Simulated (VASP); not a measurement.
VASP runs on ScB2Ir3 (space group P6/mmm) share one base input (LDA (Ceperley-Alder, Perdew-Zunger), plane waves, VASP's LDA PAW potentials (set 64)) and change the settings named in each case.

File POSCAR:
```
ScB2Ir3
1.0
  5.4296700000   0.0000000000   0.0000000000
 -2.7148350000   4.7022320000   0.0000000000
  0.0000000000   0.0000000000   3.0440100000
Sc B Ir
1 2 3
Cart
  0.0000000000   0.0000000000   1.5220050000
 -0.0000027148   3.1348229007   1.5220050000
  2.7148377148   1.5674090993   1.5220050000
 -1.3574175000   2.3511160000   0.0000000000
  2.7148350000   0.0000000000   0.0000000000
  1.3574175000   2.3511160000   0.0000000000
```

File KPOINTS:
```
Regular mesh
0
G
8 8 13
0 0 0
```

INCAR:
```
SYSTEM = ScB2Ir3
PREC = Accurate; ENCUT = 400; LREAL = F
LASPH = T
EDIFF = 1E-6; NELM = 100; ALGO = Normal
LMAXMIX = 6
ISMEAR = -1; SIGMA = 0.1
ISIF = 2
LWAVE = F; LCHARG = F
```

POTCAR, in this order: Sc_sv B Ir (LDA.64 set). Program: vasp_std.

```tsv
change	E(σ→0) (eV/atom)	pressure (GPa)	−TS (eV)
base run	-9.3748	-7.80	-0.0787
GGA = PS, POTCAR Sc_sv B Ir (PBE.64 set)	-8.9761	-3.63	-0.0759
GGA_COMPAT = .FALSE., LNONCOLLINEAR = .TRUE., LSORBIT = .TRUE., MAGMOM = 0.0 0.0 0.0 0.0 0.0 0.0 0.0 0.0 0.0 0.0 0.0 0.0 0.0 0.0 0.0 0.0 0.0 0.0, program vasp_ncl	-9.5511	-7.62	-0.0847
KPOINTS 2×2×3 Γ-centred mesh	-9.4390	-10.16	-0.1116
```
 Energies of different potentials or functionals have different zeros.  Unless said otherwise, spin-orbit coupling is left out, though it shifts the bands of the heavy elements here. At 400 eV the pressure can carry a Pulay error.

Left out are runs that ran out of time, are held back, or changed the cell or the kind of run, fixed moments of cells without a moment, rows past the twelfth, gaps on odd meshes, pressures of charged cells and columns that move by less than the noise.

The structure comes from a computed database's ScB2Ir3 entry (P6/mmm); how it stands against other phases isn't given here. The cell was not relaxed at this level.
